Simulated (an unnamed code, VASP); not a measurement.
One calculation of WSeS, two programs

INCAR

```
ALGO = Fast
DIPOL = 0.5 0.5 0.397
EDIFF = 1E-7
ENCUT = 520
GGA = PE
IDIPOL = 3
ISIF = 2
ISMEAR = 0
IVDW = 12
LASPH = True
LCHARG = False
LDIPOL = True
LREAL = False
LWAVE = False
NBANDS = 35
NELM = 100
PREC = Accurate
SIGMA = 0.05
```

The input KPOINTS:

```
k-points
0
Gamma
  9 9 1
```

File POSCAR:

```
WSeS
1.0
    3.2215140544      0.0000000000      0.0000000000
   -1.6107570272      2.7899130098      0.0000000000
    0.0000000000      0.0000000000     24.0220193920
W S Se
2 2 2
Direct
    0.0000000000      0.0000000000      0.2588655007
    0.3333333333      0.6666666667      0.5346572703
    0.3333333333      0.6666666667      0.3230789872
    0.6666666667      1.3333333333      0.4704437837
    0.3333333333      0.6666666667      0.1873281312
    0.6666666667      1.3333333333      0.6061946398
```

Input for the unnamed code:

```yaml
crystal:
  lattice:
    - [3.2215140544, 0.0, 0.0]
    - [-1.6107570272, 2.7899130098, 0.0]
    - [0.0, 0.0, 24.022019392]
  atoms:
    - { symbol: W, position: [0.0, 0.0, 0.2588655007] }
    - { symbol: S, position: [0.3333333333, 0.6666666667, 0.3230789872] }
    - { symbol: Se, position: [0.3333333333, 0.6666666667, 0.1873281312] }
    - { symbol: W, position: [0.3333333333, 0.6666666667, 0.5346572703] }
    - { symbol: S, position: [0.6666666667, 1.3333333333, 0.4704437837] }
    - { symbol: Se, position: [0.6666666667, 1.3333333333, 0.6061946398] }
basis:
  ecutwfc: 420
kpoints:
  mp_grid: { grid: [9, 9, 1] }
hamiltonian:
  xc: pbe
  dispersion: d3bj
scf:
  occupations: { method: gaussian, width: 0.05 }
output:
  forces: true
  eigenvalues: true
efield:
  axis: 3
  dipole_correction: true
  ramp_width: 0.04
```

Alike in both runs: task single point; functional PBE; dispersion D3(BJ); k mesh 9 × 9 × 1; occupations gaussian, width 0.05 eV; no spin polarisation.

|  | VASP | unnamed code |
| --- | --- | --- |
| version | VASP 6.6.1 | unnamed code |
| potentials or method | VASP PAW PBE potentials, release 64 (W_sv, S, Se) | scalar-relativistic, plane waves, PAW |
| plane-wave cutoff (eV) | 520 | 420 |
| valence electrons in the cell | 52 | 72 |

VASP gave:

```
gap on the k mesh at the Fermi level (eV) : 1.56
least direct gap on the mesh (eV)         : 1.79
rms of the force components (eV/Å)        : 0.041
```

Estimate the unnamed code's values.

gap on the k mesh at the Fermi level (eV): 1.55; least direct gap on the mesh (eV): 1.79; rms of the force components (eV/Å): 0.029.

The two sets of potentials don't hold the same shells in valence.

Caveats: spin-orbit coupling is left out, which moves the levels of the heavy elements.

Run times:

|  | unnamed code | VASP |
| --- | --- | --- |
| wall time | 9.3 s | not given |
| run on | 1 thread | 1 core |
| processor | Intel Xeon Platinum 8488C (Sapphire Rapids) | Intel Xeon Platinum 8175M (Skylake/Cascade Lake) |
| launch command | `dft run input.yaml --threads 1 --pin off --max-ram 3072MiB --backend cpu --events-out ev --progress --plain --runs-dir out` | `mpirun -np 1 vasp_std > vasp.out` |

Each run was timed once on a host shared with other jobs, which can slow it. A time includes anything else that the run computed. The unnamed code was a development build. These times show the scale of the cost.
